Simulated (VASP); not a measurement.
Input of a VASP 6.6.1 run:

File INCAR:

```
ALGO = Fast ; EDIFF = 1E-6
ENCUT = 520 ; GGA = PE
ISIF = 2 ; ISMEAR = -1
LASPH = T ; LCHARG = F
LREAL = F ; LWAVE = F
NBANDS = 38 ; NELM = 100
PREC = Accurate ; SIGMA = 0.05
```

Contents of KPOINTS:

```
k-points
0
Gamma
  3 4 1
```

Contents of POSCAR:

```
LiBeBO3
1.0
   -5.8072230000      0.0000000000      0.0000000000
   -1.8220290000      4.2868080000      0.0000000000
    0.0000000000      0.0000000000    -19.9694205700
Li Be B O
2 2 2 6
Direct
    0.7797064348      0.7723707243      0.5639664171
    0.0662685339      0.8156021917      0.4455264257
    0.5435055693      0.8912766795      0.4422634367
    0.3240314116      0.6606477360      0.5384494524
    0.6987642193      0.3208265917      0.4815623236
    0.1938355177      0.2372651166      0.5122131879
    0.7271062305      0.0440607557      0.4667527802
    0.1624974548      0.5102729117      0.5303523221
    0.6365699625      0.5401765136      0.4252443149
    0.2056363754      0.0212860011      0.5604661653
    0.2232841874      0.1348177945      0.4489317323
    0.6319256509      0.4876551504      0.5325369623
```

Potentials or basis: VASP PAW PBE potentials, release 64 (Li_sv, Be, B, O).

The run is started by

```bash
$ cat potpaw_PBE.64/Li_sv/POTCAR potpaw_PBE.64/Be/POTCAR potpaw_PBE.64/B/POTCAR potpaw_PBE.64/O/POTCAR > POTCAR
$ mpirun -np 1 vasp_std > vasp.out
```

(1) Estimate the largest force.

(2) What does it give for the band gap on the k mesh?

## Answers

(1) 9.447 eV/Å.

(2) 3.68 eV, indirect (least direct gap 3.69 eV).

The PBE single point behind this (12 atoms in its input) took 5.1 min of wall time on one MPI rank of Intel Xeon Platinum 8488C (Sapphire Rapids). The host was shared with other jobs.
